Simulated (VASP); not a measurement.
# GaB4 (P-43m) in VASP: a series of runs, part 3 of 3

VASP 6.6.1. Earlier steps stand in the parts before.

## 6. Single point, PBE (random cell by space group and Wyckoff sites (P-43m, No. 215))

File INCAR:

```
SYSTEM = GaB4
  PREC = Accurate
  ENCUT = 520
  EDIFF = 1E-7
  ISMEAR = 0
  SIGMA = 0.1
  LREAL = .FALSE.
  LASPH = .TRUE.
  NELM = 60
  ALGO = Normal
  ISIF = 2
  LWAVE = .FALSE.
  LCHARG = .FALSE.
  GGA = PE
  NBANDS = 20
```

File KPOINTS:

```
regular mesh
0
G
  6 6 6
  0 0 0
```

File POSCAR:

```
GaB4
1.0
    3.5085679100      0.0000000000      0.0000000000
    0.0000000000      3.5085679100      0.0000000000
    0.0000000000      0.0000000000      3.5085679100
Ga B
1 4
Direct
    0.5000000000      0.5000000000      0.5000000000
    0.8378571700      0.8378571700      0.8378571700
    0.1621428300      0.1621428300      0.8378571700
    0.1621428300      0.8378571700      0.1621428300
    0.8378571700      0.1621428300      0.1621428300
```

Potentials or basis: VASP PAW PBE potentials, release 64 (Ga_d, B).

Launch:

```console
> cat potpaw_PBE.64/Ga_d/POTCAR potpaw_PBE.64/B/POTCAR > POTCAR
> mpirun -np 1 vasp_std > vasp.out
```

It took 10 s on 1 thread of AMD EPYC 9R45 (Zen 5), shared host; peak memory 0.13 GiB.

The run converged. Its results:

```
Free energy            : -22.5859 eV
Pressure               : 36.4 GPa
Largest force          : 2.537 eV/Å
Band gap on the k mesh : none (metal or under the smearing width)
```

Forces on the atoms (eV/Å):
```
Ga   0.000  0.000  0.000
B   -1.465 -1.465 -1.465
B    1.465  1.465 -1.465
B    1.465 -1.465  1.465
B   -1.465  1.465  1.465
```

Levels at points of the mesh, in eV from the Fermi level:
```tsv
k point	band 9	band 10	band 11	band 12	band 13	band 14	band 15	band 16	band 17	band 18
(0.00, 0.00, 0.00)	-3.76	-3.76	-2.67	-2.67	1.39	1.39	1.39	7.21	7.80	7.80
(0.50, 0.00, 0.00)	-2.61	-2.61	-1.93	-1.75	-0.49	-0.49	3.50	4.19	7.98	7.98
(0.50, 0.50, 0.00)	-7.39	-2.54	-2.07	-0.06	-0.06	2.11	5.13	5.13	5.23	7.11
(0.50, 0.50, 0.50)	-6.71	-4.83	-4.33	-4.33	-4.33	5.69	5.69	7.04	10.82	10.82
```

Caveat: the pressure on the cell as given is tens of GPa; forces of over 1 eV/Å show positions far from the minimum, so gaps and moduli don't describe the material at rest.

## 7. Summary

```csv
task,cell,k mesh,cutoff (eV),gap on the mesh (eV),pressure (GPa),relaxed volume (Å³/atom),largest force (eV/Å)
single point,"random cell by space group and Wyckoff sites (P-43m, No. 215)",10 × 10 × 10,520,none,0.0,-,0.02
relaxation of cell and atoms,"relaxed from: random cell by space group and Wyckoff sites (P-43m, No. 215)",10 × 10 × 10,600,none,0.0,10.36,-
single point,"random cell by space group and Wyckoff sites (P-43m, No. 215)",6 × 6 × 6,520,none,36.4,-,2.54
relaxation of cell and atoms,"relaxed from: random cell by space group and Wyckoff sites (P-43m, No. 215)",6 × 6 × 6,600,none,0.0,10.38,-
```

Alike in all rows: level PBE; potentials or basis VASP PAW PBE potentials, release 64 (Ga_d, B); no spin polarisation; smearing gaussian 0.1 eV.

Caveats: the pressure on the cell as given is tens of GPa (some runs); forces of over 1 eV/Å show positions far from the minimum, so gaps and moduli don't describe the material at rest (some runs); the volume moved by over 15 % at a fixed basis, so the end points are rough (some runs).

Total energies depend on the potentials used, so only differences within one code and one set of settings carry meaning.
